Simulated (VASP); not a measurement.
```xyz
64
Lattice="10.9371 0.0000 0.0000 0.0000 10.9371 0.0000 0.0000 0.0000 10.9371" Properties=species:S:1:pos:R:3 pbc="T T T"
Si     5.4685     0.0000     0.0000
Si     6.8357     1.3671     1.3671
Si     8.2028     2.7343     0.0000
Si     9.5699     4.1014     1.3671
Si     8.2028     0.0000     2.7343
Si     9.5699     1.3671     4.1014
Si     0.0000     0.0000     0.0000
Si     1.3671     1.3671     1.3671
Si     2.7343     2.7343     0.0000
Si     4.1014     4.1014     1.3671
Si     5.4685     5.4685     0.0000
Si     6.8357     6.8357     1.3671
Si     8.2028     8.2028     0.0000
Si     9.5699     9.5699     1.3671
Si     2.7343     0.0000     2.7343
Si     4.1014     1.3671     4.1014
Si     5.4685     2.7343     2.7343
Si     6.7872     4.0651     4.1160
Si     8.2028     5.4685     2.7343
Si     9.5699     6.8357     4.1014
Si     5.4685     0.0000     5.4685
Si     6.8357     1.3671     6.8357
Si     8.2028     2.7343     5.4685
Si     9.5699     4.1014     6.8357
Si     8.2028     0.0000     8.2028
Si     9.5699     1.3671     9.5699
Si     0.0000     5.4685     0.0000
Si     1.3671     6.8357     1.3671
Si     2.7343     8.2028     0.0000
Si     4.1014     9.5699     1.3671
Si     0.0000     2.7343     2.7343
Si     1.3671     4.1014     4.1014
Si     2.7343     5.4685     2.7343
Si     4.0546     6.8053     4.0775
Si     5.4685     8.2028     2.7343
Si     6.8357     9.5699     4.1014
Si     0.0000     0.0000     5.4685
Si     1.3671     1.3671     6.8357
Si     2.7343     2.7343     5.4685
Si     4.1371     4.0521     6.7979
Si     6.8644     6.8057     6.8299
Si     8.2028     8.2028     5.4685
Si     9.5699     9.5699     6.8357
Si     2.7343     0.0000     8.2028
Si     4.1014     1.3671     9.5699
Si     5.4685     2.7343     8.2028
Si     6.8357     4.1014     9.5699
Si     8.2028     5.4685     8.2028
Si     9.5699     6.8357     9.5699
Si     0.0000     8.2028     2.7343
Si     1.3671     9.5699     4.1014
Si     0.0000     5.4685     5.4685
Si     1.3671     6.8357     6.8357
Si     2.7343     8.2028     5.4685
Si     4.1014     9.5699     6.8357
Si     0.0000     2.7343     8.2028
Si     1.3671     4.1014     9.5699
Si     2.7343     5.4685     8.2028
Si     4.1014     6.8357     9.5699
Si     5.4685     8.2028     8.2028
Si     6.8357     9.5699     9.5699
Si     0.0000     8.2028     8.2028
Si     1.3671     9.5699     9.5699
N      5.4475     5.4726     5.4297
```
Cell charge -1.

All values below come from PBE GGA, VASP's PBE PAW potentials (set 64) (plane waves; VASP 6.6.1). Numerical set-up: PREC = Normal, LREAL = Auto, ISYM = 0, NELECT = 258.0, EDIFF = 1E-5, 400 eV cut-off, 1×1×1 Γ-centred mesh, Gaussian smearing of 0.050 eV, potentials Si N.

At this cut-off the stress carries a Pulay error, which pulls relaxed volumes low. The cell is charged, with a uniform compensating background. The supercell is sampled at Γ alone, which is coarse: total energies, pressure and levels can be off, energies of defects by several tenths of an eV.

**Question.** The ions are relaxed. Predict the relaxed structure.

**Answer.** 
```xyz
64
Lattice="10.9371 0.0000 0.0000 0.0000 10.9371 0.0000 0.0000 0.0000 10.9371" Properties=species:S:1:pos:R:3 pbc="T T T"
Si     5.4683    10.9355    10.9345
Si     6.8284     1.3984     1.3991
Si     8.1962     2.7384     0.0061
Si     9.5339     4.1068     1.4003
Si     8.1958     0.0049     2.7393
Si     9.5329     1.4004     4.1074
Si    10.9371     0.0000     0.0001
Si     1.3681     1.3672     1.3683
Si     2.7389     2.7380    10.9279
Si     4.1007     4.0997     1.3776
Si     5.4685     5.4670    10.9354
Si     6.8348     6.8331     1.3824
Si     8.1977     8.1965    10.9312
Si     9.5692     9.5687     1.3679
Si     2.7382    10.9254     2.7383
Si     4.1000     1.3758     4.0994
Si     5.4761     2.8036     2.8048
Si     6.6477     4.2790     4.2820
Si     8.1262     5.4530     2.8089
Si     9.5537     6.8321     4.1006
Si     5.4687    10.9355     5.4681
Si     6.8362     1.3781     6.8357
Si     8.1258     2.8072     5.4568
Si     9.5549     4.0999     6.8337
Si     8.1986    10.9276     8.1977
Si     9.5690     1.3671     9.5689
Si    10.9354     5.4679    10.9347
Si     1.3987     6.8281     1.3972
Si     2.7397     8.1948     0.0043
Si     4.1070     9.5338     1.3984
Si    10.9278     2.7381     2.7391
Si     1.3783     4.0993     4.1009
Si     2.8026     5.4762     2.8024
Si     4.2773     6.6496     4.2772
Si     5.4539     8.1269     2.8066
Si     6.8334     9.5517     4.1016
Si    10.9348    10.9369     5.4675
Si     1.4002     1.3980     6.8286
Si     2.8058     2.8031     5.4761
Si     4.2837     4.2775     6.6474
Si     6.6573     6.6523     6.6534
Si     8.1313     8.1287     5.4804
Si     9.5381     9.5351     6.8298
Si     2.7400     0.0042     8.1960
Si     4.1077     1.3995     9.5338
Si     5.4571     2.8058     8.1264
Si     6.8341     4.1005     9.5541
Si     8.1306     5.4790     8.1296
Si     9.5361     6.8294     9.5362
Si     0.0058     8.1953     2.7386
Si     1.3985     9.5341     4.1074
Si    10.9365     5.4672     5.4683
Si     1.3834     6.8323     6.8351
Si     2.8066     8.1268     5.4540
Si     4.1029     9.5508     6.8332
Si     0.0066     2.7379     8.1960
Si     1.4010     4.1067     9.5334
Si     2.8102     5.4520     8.1251
Si     4.1022     6.8322     9.5512
Si     5.4833     8.1274     8.1283
Si     6.8304     9.5342     9.5362
Si    10.9315     8.1960     8.1976
Si     1.3678     9.5686     9.5692
N      5.4654     5.4643     5.4637
```
Cell charge -1.

**Question.** How much energy does the relaxation gain?

**Answer.** The energy (σ→0) changes by -22.1 meV/atom, in 12 ionic steps.

| step | E(σ→0) (eV) | max force (eV/Å) | pressure (GPa) | volume (Å³) |
|---|---|---|---|---|
| 1 | -335.2880 | 1.799 | 0.82 | 1308.29 |
| 2 | -335.8406 | 1.272 | 0.63 | 1308.29 |
| 3 | -336.1719 | 1.210 | 0.40 | 1308.29 |
| 4 | -336.5143 | 0.702 | 0.24 | 1308.29 |
| 5 | -336.5629 | 0.626 | 0.18 | 1308.29 |
| 6 | -336.6750 | 0.168 | 0.16 | 1308.29 |
| 7 | -336.6845 | 0.159 | 0.15 | 1308.29 |
| 8 | -336.6966 | 0.063 | 0.15 | 1308.29 |
| 9 | -336.6982 | 0.069 | 0.15 | 1308.29 |
| 10 | -336.7011 | 0.048 | 0.15 | 1308.29 |
| 11 | -336.7015 | 0.047 | 0.15 | 1308.29 |
| 12 | -336.7025 | 0.021 | 0.14 | 1308.29 |

The cell is a supercell with a defect, built from Si (diamond): N_Si, charge -1. The run is not spin-polarised, so no state with unpaired spins was tried.
